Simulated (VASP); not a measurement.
Band gaps of Na2Te (space group Fm-3m) from VASP (PAW), without and with spin-orbit coupling. Semilocal levels are at their own relaxed cell, hybrids and mBJ at PBE's; 0.00 means no gap at that level.  Unless said otherwise, spin-orbit coupling is left out, though it shifts the bands of the heavy elements here.

The cell of the LDA run:

Space group Fm-3m (No. 225); a = 7.1105 Å, b = 7.1105 Å, c = 7.1105 Å, α = 90.00°, β = 90.00°, γ = 90.00°

| atom | site | symmetry | x | y | z |
|---|---|---|---|---|---|
| Na | 8c | -43m | 0.2500 | 0.2500 | 0.2500 |
| Te | 4a | m-3m | 0.0000 | 0.0000 | 0.0000 |
(The calculation used a cell of 3 atoms; values per cell refer to that cell.)

| level | gap without SOC (eV) | gap with SOC (eV) | shift (eV) |
|---|---|---|---|
| LDA | 2.07 | ___ | ___ |

Q: Some entries are withheld; supply them.

A: 
- LDA, gap with SOC (eV): 1.83
- LDA, shift (eV): -0.24

Only levels that ran to the end are used. Left out are those held back, those with too coarse a band path, GW runs whose mesh misses a band edge, hybrids' fits of cells that aren't cubic and levels without matching references; a question may draw on a part of the rest.

The structure comes from a computed database's Na2Te entry (Fm-3m); how it stands against other phases isn't given here. It was relaxed first, which changed the volume by -6 %. Symmetry was kept, so distortions that lower it aren't found.
